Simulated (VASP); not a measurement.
A convergence study with VASP on BeSe (zinc blende): one setting is varied, all else stays as given below, so the limit is that of these other settings.

```
CELL_PARAMETERS angstrom
      0.00000     2.57000     2.57000
      2.57000     0.00000     2.57000
      2.57000     2.57000     0.00000
ATOMIC_POSITIONS crystal
  Be 0.00000 0.00000 0.00000
  Se 0.25000 0.25000 0.25000
```

The numbers are results of PBE GGA, VASP's PBE PAW potentials (set 64) (plane waves; VASP 6.6.1), not measurements. The tightest run used: 550 eV cut-off, 18×18×18 Γ-centred mesh, tetrahedra with Blöchl corrections, potentials Be Se.

Gaps are read on the run's mesh, which can miss a band edge.

```csv
setting,E (eV/atom),pressure (GPa),gap on the mesh (eV),irreducible k-points
3×3×3 mesh,-4.2822,3.89,3.184,4
4×4×4 mesh,-4.3950,2.43,2.603,8
5×5×5 mesh,-4.4193,2.07,2.856,10
```

Problem. These are the cheaper rows. Estimate the results at 18×18×18 mesh, and how far the last row shown lies from them.

Solution. 
```tsv
quantity	tightest run	last row shown is off by
E (eV/atom)	-4.4273	0.0081
pressure (GPa)	1.92	0.14
gap on the mesh (eV)	2.617	0.240
```

The compound is BeSe in the zinc blende structure. The cell was not relaxed at this level.
